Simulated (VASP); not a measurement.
# A VASP study of Ca3FeRhO6 (PBEsol + U): structure first, properties next, part 6 of 9

Wanted: the relaxed cell of Ca3FeRhO6 and its properties. The start is a cell from a database of measured crystal structures.

VASP 6.6.1; PBEsol, DFT+U (Fe d 3 eV, Rh d 3 eV), spin-polarised from a ferromagnetic start; plane waves and PAW (Ca_sv, Fe, Rh_pv, O).

Still holding for the runs below: The magnetic state follows from one typed start and may not be the lowest.

So far, gap on the k-mesh (eV): 1.33 in steps 2, 3 and 4. The relaxed cell has a = 9.106, c = 10.707 Å (conventional setting).

## (5) Band structure (PBEsol + U) (continued)

Spin down. The electronic bands at the labelled points (eV, zero at the valence-band top; v1 is the highest filled band, c1 the lowest empty one):

| point | v4 | v3 | v2 | v1 | c1 | c2 | c3 | c4 |
| --- | --- | --- | --- | --- | --- | --- | --- | --- |
| Γ | -1.10 | -0.65 | -0.65 | 0.00 | 1.33 | 1.35 | 1.35 | 1.64 |
| 0.55 of the way | -0.67 | -0.55 | -0.47 | -0.27 | 1.39 | 1.46 | 1.46 | 1.57 |
| P | -0.48 | -0.48 | -0.46 | -0.46 | 1.50 | 1.50 | 1.52 | 1.52 |
| 0.55 of the way | -0.47 | -0.47 | -0.46 | -0.46 | 1.51 | 1.51 | 1.52 | 1.52 |
| Z | -0.47 | -0.47 | -0.47 | -0.47 | 1.51 | 1.51 | 1.51 | 1.51 |
| 0.55 of the way | -0.60 | -0.56 | -0.46 | -0.23 | 1.42 | 1.44 | 1.47 | 1.49 |
| Q | -0.48 | -0.48 | -0.46 | -0.46 | 1.50 | 1.50 | 1.53 | 1.53 |
| 0.55 of the way | -0.69 | -0.69 | -0.57 | -0.55 | 1.43 | 1.43 | 1.57 | 1.57 |
| Γ | -1.10 | -0.65 | -0.65 | 0.00 | 1.33 | 1.35 | 1.35 | 1.64 |
| 0.55 of the way | -0.66 | -0.64 | -0.51 | -0.17 | 1.38 | 1.40 | 1.42 | 1.55 |
| F | -0.60 | -0.56 | -0.46 | -0.22 | 1.42 | 1.44 | 1.47 | 1.49 |
| 0.45 of the way | -0.55 | -0.50 | -0.46 | -0.28 | 1.44 | 1.46 | 1.48 | 1.53 |
| P1 | -0.48 | -0.48 | -0.46 | -0.46 | 1.50 | 1.50 | 1.52 | 1.52 |
| 0.45 of the way | -0.48 | -0.48 | -0.46 | -0.46 | 1.50 | 1.50 | 1.53 | 1.53 |
| Q1 | -0.48 | -0.48 | -0.46 | -0.46 | 1.50 | 1.50 | 1.53 | 1.53 |
| 0.55 of the way | -0.62 | -0.56 | -0.52 | -0.30 | 1.42 | 1.43 | 1.50 | 1.53 |
| L | -0.60 | -0.60 | -0.53 | -0.53 | 1.43 | 1.43 | 1.55 | 1.55 |
| 0.45 of the way | -0.57 | -0.57 | -0.44 | -0.44 | 1.44 | 1.44 | 1.56 | 1.56 |
| Z | -0.47 | -0.47 | -0.47 | -0.47 | 1.51 | 1.51 | 1.51 | 1.51 |

Of the projections kept (Ca, Fe, Rh, O), the largest for each band there; the rest of the weight can lie on other orbitals:

| point | v4 | v3 | v2 | v1 | c1 | c2 | c3 | c4 |
| --- | --- | --- | --- | --- | --- | --- | --- | --- |
| Γ | Rh 0.69 | Rh 0.57 | Rh 0.57 | Rh 0.54 | Fe 0.86 | Fe 0.87 | Fe 0.87 | Fe 0.85 |
| P | Rh 0.55 | Rh 0.55 | Rh 0.55 | Rh 0.55 | Fe 0.86 | Fe 0.86 | Fe 0.85 | Fe 0.85 |
| Z | Rh 0.55 | Rh 0.55 | Rh 0.55 | Rh 0.55 | Fe 0.85 | Fe 0.85 | Fe 0.85 | Fe 0.85 |
| Q | Rh 0.55 | Rh 0.55 | Rh 0.55 | Rh 0.55 | Fe 0.86 | Fe 0.86 | Fe 0.85 | Fe 0.85 |
| Γ | Rh 0.69 | Rh 0.57 | Rh 0.57 | Rh 0.54 | Fe 0.86 | Fe 0.87 | Fe 0.87 | Fe 0.85 |
| F | Rh 0.58 | Rh 0.63 | Rh 0.50 | Rh 0.56 | Fe 0.84 | Fe 0.88 | Fe 0.89 | Fe 0.90 |

The path finds the gap of the mesh within 0.02 eV, so the mesh comes close to both band edges.

## (6) Density of states (PBEsol + U)

Here the states are counted by energy and projected on the atoms. The mesh is finer than in the run before.

INCAR reads:

```
SYSTEM = Ca3FeRhO6
PREC = Accurate
ENCUT = 520
EDIFF = 1E-06
NELM = 100
ISMEAR = -5
SIGMA = 0.05
LREAL = Auto
ALGO = Fast
GGA = PS
NBANDS = 154
ISPIN = 2
MAGMOM = 0.006 0.006 0.006 0.006 0.006 0.006 4.072 4.072 0.079 0.079 0.111 0.111 0.111 0.111 0.111 0.111 0.111 0.111 0.111 0.111 0.111 0.111
LDAU = .TRUE.
LDAUTYPE = 2
LDAUL = -1 2 2 -1
LDAUU = 0 3 3 0
LDAUJ = 0 0 0 0
LDAUPRINT = 1
LASPH = .TRUE.
LMAXMIX = 4
LORBIT = 11
LWAVE = .FALSE.
LCHARG = .FALSE.
KPAR = 8
NEDOS = 2001
```

POSCAR reads:

```
Ca3FeRhO6
1.0
    4.5530437484      2.6287010338      3.5690670341
   -4.5530437484      2.6287010338      3.5690670341
    0.0000000000     -5.2574020675      3.5690670341
Ca Fe Rh O
6 2 2 12
Direct
    0.6187243910      0.8812756090      0.2500000000
    0.2500000000      0.6187243910      0.8812756090
    0.8812756090      0.2500000000      0.6187243910
    0.3812756090      0.1187243910      0.7500000000
    0.7500000000      0.3812756090      0.1187243910
    0.1187243910      0.7500000000      0.3812756090
    0.2500000000      0.2500000000      0.2500000000
    0.7500000000      0.7500000000      0.7500000000
    0.0000000000      0.0000000000      0.0000000000
    0.5000000000      0.5000000000      0.5000000000
    0.2992439191      0.9623634048      0.0994323076
    0.0994323076      0.2992439191      0.9623634048
    0.9623634048      0.0994323076      0.2992439191
    0.4005676924      0.5376365952      0.2007560809
    0.5376365952      0.2007560809      0.4005676924
    0.2007560809      0.4005676924      0.5376365952
    0.7007560809      0.0376365952      0.9005676924
    0.9005676924      0.7007560809      0.0376365952
    0.0376365952      0.9005676924      0.7007560809
    0.5994323076      0.4623634048      0.7992439191
    0.4623634048      0.7992439191      0.5994323076
    0.7992439191      0.5994323076      0.4623634048
```

KPOINTS reads:

```
Automatic mesh
0
Gamma
5 5 5
0 0 0
```

PAW data sets: Ca_sv, Fe, Rh_pv and O (PBE family, release 64).

Started as:

```bash
$ mpirun -np 8 vasp_std
```

Output:

```text
[... set-up lines as in an earlier step ...]
 entering main loop
       N       E                     dE             d eps       ncg     rms          rms(c)
DAV:   1     0.222369058110E+04    0.22237E+04   -0.82303E+04 11744   0.124E+03
DAV:   2     0.824531937986E+02   -0.21412E+04   -0.19567E+04 11872   0.405E+02
DAV:   3    -0.160180342812E+03   -0.24263E+03   -0.22517E+03 12824   0.140E+02
DAV:   4    -0.176273596370E+03   -0.16093E+02   -0.15744E+02 17056   0.346E+01
DAV:   5    -0.177518276044E+03   -0.12447E+01   -0.12354E+01 19688   0.781E+00    0.562E+01
RMM:   6    -0.154579058899E+03    0.22939E+02   -0.11555E+02 14799   0.287E+01    0.771E+01
RMM:   7    -0.150172358587E+03    0.44067E+01   -0.19100E+01 13670   0.133E+01    0.305E+01
RMM:   8    -0.149742571791E+03    0.42979E+00   -0.27816E+00 15778   0.444E+00    0.197E+01
RMM:   9    -0.149879623737E+03   -0.13705E+00   -0.13623E+00 16034   0.280E+00    0.100E+01
RMM:  10    -0.149701404132E+03    0.17822E+00   -0.51778E-01 16658   0.226E+00    0.211E+00
RMM:  11    -0.149674615288E+03    0.26789E-01   -0.11619E-01 17599   0.893E-01    0.887E-01
WARNING in EDDRMM: call to ZHEGV failed, returncode =   8  4    126
RMM:  12    -0.149679287771E+03   -0.46725E-02   -0.23258E-02 19617   0.379E-01    0.391E-01
RMM:  13    -0.149681329141E+03   -0.20414E-02   -0.80777E-03 20739   0.197E-01    0.274E-01
RMM:  14    -0.149681899307E+03   -0.57017E-03   -0.24658E-03 21070   0.108E-01    0.107E-01
WARNING in EDDRMM: call to ZHEGV failed, returncode =   8  4    100
RMM:  15    -0.149682035848E+03   -0.13654E-03   -0.80420E-04 22226   0.602E-02    0.420E-02
WARNING in EDDRMM: call to ZHEGV failed, returncode =   8  4    115
RMM:  16    -0.149682073834E+03   -0.37986E-04   -0.28562E-04 22558   0.357E-02    0.293E-02
WARNING in EDDRMM: call to ZHEGV failed, returncode =   6  3     98
WARNING in EDDRMM: call to ZHEGV failed, returncode =   8  4    102
WARNING in EDDRMM: call to ZHEGV failed, returncode =   6  3    120
WARNING in EDDRMM: call to ZHEGV failed, returncode =   6  3    123
RMM:  17    -0.149682089895E+03   -0.16061E-04   -0.10090E-04 22276   0.203E-02    0.234E-02
RMM:  18    -0.149682096357E+03   -0.64616E-05   -0.36126E-05 21537   0.138E-02    0.766E-03
WARNING in EDDRMM: call to ZHEGV failed, returncode =   6  3    115
WARNING in EDDRMM: call to ZHEGV failed, returncode =   6  3    126
WARNING in EDDRMM: call to ZHEGV failed, returncode =   6  3    136
RMM:  19    -0.149682098607E+03   -0.22508E-05   -0.15144E-05 20090   0.861E-03    0.526E-03
WARNING in EDDRMM: call to ZHEGV failed, returncode =   8  4    126
WARNING in EDDRMM: call to ZHEGV failed, returncode =   6  3    124
RMM:  20    -0.149682099844E+03   -0.12365E-05   -0.64666E-06 16641   0.531E-03    0.213E-03
WARNING in EDDRMM: call to ZHEGV failed, returncode =   6  3    111
RMM:  21    -0.149682100720E+03   -0.87562E-06   -0.29949E-06 13363   0.363E-03
   1 F= -.14968210E+03 E0= -.14968210E+03  d E =0.000000E+00  mag=    10.0000
```

It took 8.6 min on 8 MPI ranks of Intel Xeon 6975P-C (Granite Rapids), shared host; peak memory 8.5 GiB; 57 min of CPU time.

From OUTCAR (step 6):

```text
   k-points           NKPTS =     19   k-points in BZ     NKDIM =     19   number of bands    NBANDS=    154

   NELECT =     178.0000    total number of electrons

atom =   7  type =  2  l = 2

 onsite density matrix

spin component  1

  0.9769 -0.0000  0.0000 -0.0088 -0.0000
 -0.0000  1.0177  0.0000  0.0000 -0.0088
  0.0000  0.0000  0.9788  0.0000 -0.0000
 -0.0088  0.0000  0.0000  1.0177 -0.0000
 -0.0000 -0.0088 -0.0000 -0.0000  0.9769

spin component  2

  0.1345  0.0000 -0.0000 -0.0257  0.0000
  0.0000  0.2717 -0.0000 -0.0000 -0.0257
 -0.0000 -0.0000  0.1208 -0.0000 -0.0000
 -0.0257 -0.0000 -0.0000  0.2717 -0.0000
  0.0000 -0.0257 -0.0000 -0.0000  0.1345

 occupancies and eigenvectors

  o =  0.1208  v =  0.0000  0.0000  0.0000  0.0000  0.0000  0.0000  0.0000  1.0000  0.0000  0.0000      0.0000  0.0000  0.0000  0.0000  0.0000  0.0000  0.0000  0.0000  0.0000  0.0000
  o =  0.1298  v =  0.0000  0.0000  0.0000  0.0000  0.0000  0.0000  0.1783 -0.0000 -0.0000  0.9840      0.0000  0.0000  0.0000  0.0000  0.0000  0.0000  0.0000  0.0000  0.0000  0.0000
  o =  0.1298  v =  0.0000  0.0000  0.0000  0.0000  0.0000 -0.9840  0.0000 -0.0000 -0.1783  0.0000      0.0000  0.0000  0.0000  0.0000  0.0000  0.0000  0.0000  0.0000  0.0000  0.0000
  o =  0.2763  v =  0.0000  0.0000  0.0000  0.0000  0.0000 -0.1783 -0.0000  0.0000  0.9840 -0.0000      0.0000  0.0000  0.0000  0.0000  0.0000  0.0000  0.0000  0.0000  0.0000  0.0000
  o =  0.2763  v =  0.0000  0.0000  0.0000  0.0000  0.0000  0.0000  0.9840 -0.0000 -0.0000 -0.1783      0.0000  0.0000  0.0000  0.0000  0.0000  0.0000  0.0000  0.0000  0.0000  0.0000
  o =  0.9751  v =  0.0000 -0.2022 -0.0000  0.0000 -0.9794  0.0000  0.0000  0.0000  0.0000  0.0000      0.0000  0.0000  0.0000  0.0000  0.0000  0.0000  0.0000  0.0000  0.0000  0.0000
  o =  0.9751  v = -0.9794 -0.0000  0.0000 -0.2022 -0.0000  0.0000  0.0000  0.0000  0.0000  0.0000      0.0000  0.0000  0.0000  0.0000  0.0000  0.0000  0.0000  0.0000  0.0000  0.0000
  o =  0.9788  v =  0.0000 -0.0000  1.0000  0.0000 -0.0000  0.0000  0.0000  0.0000  0.0000  0.0000      0.0000  0.0000  0.0000  0.0000  0.0000  0.0000  0.0000  0.0000  0.0000  0.0000
  o =  1.0195  v =  0.2022 -0.0000  0.0000 -0.9794 -0.0000  0.0000  0.0000  0.0000  0.0000  0.0000      0.0000  0.0000  0.0000  0.0000  0.0000  0.0000  0.0000  0.0000  0.0000  0.0000
  o =  1.0195  v =  0.0000  0.9794  0.0000 -0.0000 -0.2022  0.0000  0.0000  0.0000  0.0000  0.0000      0.0000  0.0000  0.0000  0.0000  0.0000  0.0000  0.0000  0.0000  0.0000  0.0000

atom =   8  type =  2  l = 2

 onsite density matrix

spin component  1

  0.9769 -0.0000  0.0000 -0.0088 -0.0000
 -0.0000  1.0177  0.0000  0.0000 -0.0088
  0.0000  0.0000  0.9788  0.0000 -0.0000
 -0.0088  0.0000  0.0000  1.0177  0.0000
 -0.0000 -0.0088 -0.0000  0.0000  0.9769

spin component  2

  0.1345  0.0000 -0.0000 -0.0257 -0.0000
  0.0000  0.2717 -0.0000  0.0000 -0.0257
 -0.0000 -0.0000  0.1208 -0.0000 -0.0000
 -0.0257  0.0000 -0.0000  0.2717  0.0000
 -0.0000 -0.0257 -0.0000  0.0000  0.1345

 occupancies and eigenvectors

  o =  0.1208  v =  0.0000  0.0000  0.0000  0.0000  0.0000  0.0000  0.0000  1.0000 -0.0000  0.0000      0.0000  0.0000  0.0000  0.0000  0.0000  0.0000  0.0000  0.0000  0.0000  0.0000
  o =  0.1298  v =  0.0000  0.0000  0.0000  0.0000  0.0000  0.0000 -0.1783  0.0000 -0.0000 -0.9840      0.0000  0.0000  0.0000  0.0000  0.0000  0.0000  0.0000  0.0000  0.0000  0.0000
  o =  0.1298  v =  0.0000  0.0000  0.0000  0.0000  0.0000 -0.9840  0.0000 -0.0000 -0.1783 -0.0000      0.0000  0.0000  0.0000  0.0000  0.0000  0.0000  0.0000  0.0000  0.0000  0.0000
  o =  0.2763  v =  0.0000  0.0000  0.0000  0.0000  0.0000 -0.1783 -0.0000  0.0000  0.9840  0.0000      0.0000  0.0000  0.0000  0.0000  0.0000  0.0000  0.0000  0.0000  0.0000  0.0000
  o =  0.2763  v =  0.0000  0.0000  0.0000  0.0000  0.0000  0.0000  0.9840 -0.0000  0.0000 -0.1783      0.0000  0.0000  0.0000  0.0000  0.0000  0.0000  0.0000  0.0000  0.0000  0.0000
[...]
o =  0.8689  v =  0.0000  0.0000  0.0000  0.0000  0.0000  0.0000 -0.0000  1.0000  0.0000  0.0000      0.0000  0.0000  0.0000  0.0000  0.0000  0.0000  0.0000  0.0000  0.0000  0.0000
  o =  0.9054  v =  0.0000  0.0000  0.0000  0.0000  0.0000 -0.6888  0.3348  0.0000  0.4322  0.4761      0.0000  0.0000  0.0000  0.0000  0.0000  0.0000  0.0000  0.0000  0.0000  0.0000
  o =  0.9054  v =  0.0000  0.0000  0.0000  0.0000  0.0000  0.4761 -0.4322 -0.0000  0.3348  0.6888      0.0000  0.0000  0.0000  0.0000  0.0000  0.0000  0.0000  0.0000  0.0000  0.0000
  o =  0.9210  v = -0.6990  0.3214 -0.0000  0.4161  0.4847  0.0000  0.0000  0.0000  0.0000  0.0000      0.0000  0.0000  0.0000  0.0000  0.0000  0.0000  0.0000  0.0000  0.0000  0.0000
  o =  0.9210  v =  0.4847 -0.4161  0.0000  0.3214  0.6990  0.0000  0.0000  0.0000  0.0000  0.0000      0.0000  0.0000  0.0000  0.0000  0.0000  0.0000  0.0000  0.0000  0.0000  0.0000
  o =  0.9324  v = -0.0000  0.0000  1.0000 -0.0000 -0.0000  0.0000  0.0000  0.0000  0.0000  0.0000      0.0000  0.0000  0.0000  0.0000  0.0000  0.0000  0.0000  0.0000  0.0000  0.0000

 E-fermi :   4.7108

 k-point     2 :       0.2000   -0.0000   -0.0000
  band No.  band energies     occupation
    ...
     90       3.8183      1.00000
     91       3.8985      1.00000
     92       4.3287      1.00000
     93       4.5331      1.00000
     94       4.5337      1.00000
     95       7.7261      0.00000
     96       7.7357      0.00000
     97       7.8175      0.00000
     98       7.8419      0.00000
     99       8.5658      0.00000
    ...

 k-point     3 :       0.4000   -0.0000   -0.0000
  band No.  band energies     occupation
    ...
     90       4.0288      1.00000
     91       4.2236      1.00000
     92       4.2294      1.00000
     93       4.4143      1.00000
     94       4.4437      1.00000
     95       7.7476      0.00000
     96       7.7510      0.00000
     97       7.8533      0.00000
     98       7.8759      0.00000
     99       9.2057      0.00000
    ...

  Total       -0.0496650     -0.0496650     -0.1163515      0.0000000     -0.0000000      0.0000000
  in kB       -0.3104644     -0.3104644     -0.7273332      0.0000000     -0.0000000      0.0000000
  external PRESSURE =      -0.4494207 kB  Pullay stress =       0.0000000 kB

 POSITION                                       TOTAL-FORCE (eV/Angst)
 -----------------------------------------------------------------------------------
     -1.19541      2.62870      6.24587        -0.002692     -0.000000      0.000000
     -1.67882     -2.34960      6.24587         0.001346     -0.002331      0.000000
      2.87423     -0.27910      6.24587         0.001346      0.002331      0.000000
      1.19541     -2.62870      4.46133         0.002692     -0.000000      0.000000
      1.67882      2.34960      4.46133        -0.001346      0.002331      0.000000
     -2.87423      0.27910      4.46133        -0.001346     -0.002331      0.000000
      0.00000      0.00000      2.67680         0.000000     -0.000000      0.000000
      0.00000      0.00000      8.03040         0.000000     -0.000000      0.000000
      0.00000      0.00000      0.00000         0.000000     -0.000000      0.000000
      0.00000      0.00000      5.35360         0.000000     -0.000000      0.000000
     -3.01921      2.79363      4.85764         0.003233     -0.005808     -0.001072
     -0.90975     -4.01153      4.85764         0.003413      0.005704     -0.001072
      3.92896      1.21790      4.85764        -0.006646      0.000104     -0.001072
     -0.62408      1.41080      4.06503        -0.006646     -0.000104      0.001072
      1.53383     -0.16493      4.06503         0.003233      0.005808      0.001072
     -0.90975     -1.24587      4.06503         0.003413     -0.005704      0.001072
      3.01921     -2.79363      5.84956        -0.003233      0.005808      0.001072
      0.90975      4.01153      5.84956        -0.003413     -0.005704      0.001072
     -3.92896     -1.21790      5.84956         0.006646     -0.000104      0.001072
      0.62408     -1.41080      6.64218         0.006646      0.000104     -0.001072
     -1.53383      0.16493      6.64218        -0.003233     -0.005808     -0.001072
      0.90975      1.24587      6.64218        -0.003413      0.005704     -0.001072
 -----------------------------------------------------------------------------------
    total drift:                                0.000000     -0.000000      0.000000

  FREE ENERGIE OF THE ION-ELECTRON SYSTEM (eV)
  ---------------------------------------------------
  free  energy   TOTEN  =      -149.6821007195 eV

  energy  without entropy=     -149.6821007195  energy(sigma->0) =     -149.68210072

[... 15 parts as in an earlier step ...]

[... 11 further parts left out ...]
```

This step gave:

```
irreducible k-points : 19
free energy (TOTEN)  : -149.6821 eV
Fermi energy         : 4.711 eV
pressure             : -0.04494 GPa
valence top at k     : 0, 0, 0
gap on the k-mesh    : 1.329 eV
```

The density of states has structure finer than the step of the table below, so its rows give means over 0.5 eV, whole bins alone (the curve runs from -12.0 to 4.84 eV). Peaks (eV: height): total down -5.06: 15.3, 1.43: 21.2, 2.26: 15.6, 3.19: 15.7; total up -6.41: 18.0, -6.20: 35.7, -4.86: 16.7, 3.08: 16.3; O p up -4.86: 6.34, -2.07: 6.00, -1.56: 7.36, -1.35: 6.39; O p down -5.06: 5.83, -3.52: 6.34, -2.59: 5.96, -1.97: 7.49; Fe d up -6.41: 11.6, -6.20: 25.9.

States under -12.0 eV and over 4.8 eV are left out. The density of states by energy, zero at the valence-band top; means over each step; 7 of 17 lines; values in states/eV/cell:

| energy (eV) | total down | total up | O p up | O p down | Fe d up | Fe d down | Rh d up |
| --- | --- | --- | --- | --- | --- | --- | --- |
| -8.0 | 0 | 0 | 0 | 0 | 0 | 0 | 0 |
| -7.5 | 0 | 0.183 | 0.0366 | 0 | 0.0682 | 0 | 0.0319 |
| -7.0 | 0 | 2.31 | 0.434 | 0 | 0.974 | 0 | 0.369 |
| -6.5 | 0.291 | 11.5 | 1.82 | 0.0940 | 7.26 | 0.00808 | 0.613 |
| -6.0 | 2.83 | 8.60 | 1.53 | 0.929 | 4.80 | 0.0525 | 0.503 |
| -5.5 | 5.66 | 3.51 | 1.09 | 1.98 | 0.466 | 0.122 | 0.783 |
| -5.0 | 11.6 | 10.1 | 3.78 | 4.52 | 0.861 | 0.220 | 2.83 |
| -4.5 | 4.58 | 7.37 | 2.73 | 2.02 | 0.834 | 0.0705 | 1.61 |
| -4.0 | 6.63 | 3.93 | 1.66 | 3.35 | 0.569 | 0.301 | 0.248 |
| -3.5 | 10.0 | 8.25 | 4.15 | 5.25 | 0.690 | 0.723 | 0.238 |
| -3.0 | 6.14 | 6.89 | 3.69 | 3.36 | 0.441 | 0.412 | 0.277 |
| -2.5 | 9.08 | 8.49 | 4.77 | 5.13 | 0.520 | 0.566 | 0.340 |
| -2.0 | 9.91 | 8.52 | 5.24 | 6.07 | 0.377 | 0.491 | 0.297 |
| -1.5 | 5.19 | 8.32 | 4.85 | 3.42 | 0.698 | 0.117 | 0.598 |
| -1.0 | 3.84 | 7.13 | 3.15 | 1.13 | 0.599 | 0.148 | 1.91 |
| -0.5 | 7.57 | 6.53 | 2.38 | 2.39 | 0.334 | 0.300 | 2.67 |
| 0.0 | 0.624 | 2.28 | 0.922 | 0.219 | 0.183 | 0.0102 | 0.823 |
| 0.5 | 0 | 0 | 0 | 0 | 0 | 0 | 0 |
| 1.0 | 0.0398 | 0 | 0 | 0.00344 | 0 | 0.0303 | 0 |
| 1.5 | 10.6 | 0 | 0 | 0.985 | 0 | 8.15 | 0 |
| 2.0 | 4.40 | 0 | 0 | 0.539 | 0 | 3.18 | 0 |
| 2.5 | 5.01 | 0 | 0 | 0.906 | 0 | 3.41 | 0 |
| 3.0 | 3.57 | 5.87 | 1.39 | 0.834 | 0.00532 | 0.0557 | 3.23 |
| 3.5 | 4.41 | 2.14 | 0.563 | 1.12 | 0.00212 | 0.0741 | 1.14 |
| 4.0 | 0.0564 | 0.274 | 0.0219 | 0.00295 | 0.00187 | 0.00148 | 0.00242 |
| 4.5 | 1.02 | 3.13 | 0.275 | 0.0749 | 0.0485 | 0.0461 | 0.0604 |

The gap on this mesh is 1.33 eV. In the top eV of the valence band the largest shares in the PAW spheres are Rh d 43 % and O p 34 %. The rest lies in smaller channels or between the spheres.

(Continued in part 7 of 9.)

[Lines on the potential files, build, host, timing and source positions are cut from VASP's logs without a mark.]

[Logs are printed without paths, hosts, clocks, repeated set-up lines and the standing remarks that a program may print on its own settings, such as how far it seeks lower states.]

[Hosts, paths, dates, database ids (printed as entryN), source tags and the programs' standing remarks are cut or masked in the printed files.]

[A measured line is paired with the nearest computed mode of its activity, which favours agreement.]

[In band tables of VASP the shares of atoms and orbitals are scaled to a sum of 1 inside the atoms' spheres.]
